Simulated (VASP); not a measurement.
OSZICAR of a VASP run on Ni (fcc):

### OSZICAR
```
       N       E                     dE             d eps       ncg     rms          rms(c)
DAV:   1     0.210821703166E+02    0.21082E+02   -0.47646E+03  7212   0.142E+03
DAV:   2    -0.694968620700E+01   -0.28032E+02   -0.26940E+02  7125   0.164E+02
DAV:   3    -0.733563519790E+01   -0.38595E+00   -0.38529E+00  8063   0.257E+01
DAV:   4    -0.733907084650E+01   -0.34356E-02   -0.34353E-02  7965   0.213E+00
DAV:   5    -0.733915323634E+01   -0.82390E-04   -0.82389E-04  7987   0.285E-01    0.113E+01
DAV:   6    -0.645808257293E+01    0.88107E+00   -0.17840E+01  7366   0.702E+01    0.560E+00
DAV:   7    -0.615681942149E+01    0.30126E+00   -0.26097E+00  7418   0.254E+01    0.211E+00
DAV:   8    -0.613703057952E+01    0.19789E-01   -0.25899E-02 10141   0.188E+00    0.978E-01
DAV:   9    -0.613447170183E+01    0.25589E-02   -0.14762E-03 10355   0.356E-01    0.280E-01
DAV:  10    -0.613383131364E+01    0.64039E-03   -0.49516E-04  9830   0.179E-01    0.303E-02
DAV:  11    -0.613382332155E+01    0.79921E-05   -0.17403E-05  8832   0.497E-02    0.285E-02
DAV:  12    -0.613382497391E+01   -0.16524E-05   -0.24578E-06  4458   0.158E-02    0.583E-03
DAV:  13    -0.613382530613E+01   -0.33221E-06   -0.56206E-07  3609   0.805E-03
   1 F= -.58167833E+01 E0= -.58168836E+01  d E =-.581678E+01  mag=     0.6090
```

### Question
Which electronic solver shows in the log?

### Answer
It is blocked Davidson (ALGO = Normal, or the opening steps of other solvers). The INCAR had ALGO = Normal.

### Question
How was spin treated?

### Answer
Collinear spin (ISPIN = 2): the summary line carries one mag value, 0.61 μB in the cell.

### Question
Can the final energy be trusted as converged?

### Answer
The calculation finished and met its thresholds. It stopped with EDIFF = 1E-6, NELM = 100, NSW = 40 and EDIFFG = -0.02 after 1 ionic step (PBEsol GGA, plane waves, VASP's PBE PAW potentials (set 64)).

The crystal is Ni in the fcc structure. This run relaxes it under an external pressure of 5 GPa (PSTRESS = 50), so F and E0 in the summary line include the PV term (F is an enthalpy, -5.817 eV) and lie above the last electronic energy, -6.134 eV. That gap is no sign of poor convergence.
